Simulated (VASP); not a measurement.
Consider the following.

```
CELL_PARAMETERS angstrom
     -1.80011     3.13403     3.78168
      1.80011    -3.13403     3.78168
      1.80011     3.13403    -3.78168
ATOMIC_POSITIONS crystal
  Mn 0.00000 0.00000 0.00000
  Al 0.50000 0.50000 0.00000
  F  0.79187 0.50000 0.29187
  F  0.20813 0.50000 0.70813
  F  0.26350 0.26350 0.00000
  F  0.73650 0.73650 0.00000
  F  0.50000 0.00000 0.50000
```

Method: PBEsol GGA, VASP's PBE PAW potentials (set 64) (plane waves; VASP). Numerical set-up: 520 eV cut-off, Gaussian smearing of 0.050 eV, potentials Mn_pv Al F.

The run has a spin-polarised start. With one Mn per cell the order is ferromagnetic (5 μB per cell). Other spin orders were not tried in this run.

Task: Give the spin-up energies of bands 17 to 30 at the high-symmetry points, in eV from the valence-band maximum.

Result: 
| band | Γ | X | F2 | Y0 | R | W | S | T |
|---|---|---|---|---|---|---|---|---|
| 17 | -4.84 | -4.94 | -5.24 | -4.80 | -5.48 | -5.38 | -5.18 | -5.46 |
| 18 | -4.80 | -4.70 | -4.93 | -4.78 | -5.31 | -4.64 | -5.08 | -4.64 |
| 19 | -4.66 | -4.54 | -4.46 | -4.58 | -4.51 | -4.58 | -4.80 | -4.54 |
| 20 | -4.23 | -4.50 | -4.39 | -4.54 | -4.32 | -4.57 | -4.32 | -4.41 |
| 21 | -3.93 | -4.43 | -4.26 | -4.43 | -4.10 | -4.48 | -4.25 | -4.35 |
| 22 | -3.90 | -4.42 | -4.09 | -4.28 | -3.65 | -3.67 | -4.04 | -4.12 |
| 23 | -3.46 | -3.98 | -3.69 | -3.98 | -3.64 | -3.64 | -3.79 | -3.54 |
| 24 | -1.87 | -1.82 | -1.82 | -1.80 | -1.84 | -1.78 | -1.78 | -1.78 |
| 25 | -1.40 | -1.36 | -1.39 | -1.35 | -1.48 | -1.45 | -1.33 | -1.45 |
| 26 | -1.33 | -1.22 | -1.19 | -1.24 | -1.22 | -1.20 | -1.31 | -1.21 |
| 27 | -0.56 | -0.56 | -1.11 | -0.55 | -1.18 | -1.20 | -0.51 | -1.14 |
| 28 | -0.11 | -0.54 | -0.08 | -0.50 | -0.01 | -0.01 | -0.18 | 0.00 |
| 29 | 2.88 | 5.33 | 6.72 | 5.31 | 6.60 | 6.75 | 4.78 | 6.63 |
| 30 | 7.60 | 7.04 | 8.11 | 6.56 | 7.48 | 8.11 | 5.41 | 7.90 |

Task: Give the spin-down energies of bands 17 to 30 at the high-symmetry points, in eV from the valence-band maximum.

Result: 
```tsv
band	Γ	X	F2	Y0	R	W	S	T
17	-4.81	-4.87	-5.13	-4.72	-5.24	-5.13	-5.07	-5.21
18	-4.73	-4.62	-4.75	-4.68	-5.11	-4.47	-4.87	-4.45
19	-4.41	-4.46	-4.35	-4.47	-4.22	-4.42	-4.66	-4.43
20	-4.15	-4.36	-4.30	-4.35	-4.20	-4.34	-4.17	-4.32
21	-3.85	-4.29	-4.08	-4.30	-4.01	-4.31	-4.05	-4.03
22	-3.81	-4.03	-3.80	-3.98	-3.59	-3.58	-3.91	-4.00
23	-3.35	-3.89	-3.56	-3.90	-3.55	-3.57	-3.70	-3.42
24	2.37	2.46	2.63	2.48	2.64	2.72	2.55	2.71
25	2.90	2.93	2.78	2.93	2.76	2.77	2.92	2.77
26	2.96	2.93	2.96	2.93	2.95	2.95	2.96	2.97
27	3.45	3.42	3.15	3.48	3.10	3.10	3.60	3.10
28	3.59	3.58	3.97	3.59	4.07	4.07	3.81	4.06
29	4.20	6.83	8.16	6.70	7.79	8.06	5.80	7.83
30	8.61	7.37	8.55	7.18	7.83	8.56	5.88	8.28
```

The gap is indirect, 2.37 eV, from the valence maximum at T to the conduction minimum at Γ.

The structure comes from a computed database's MnAlF5 entry (Immm); how it stands against other phases isn't given here. It was relaxed first.
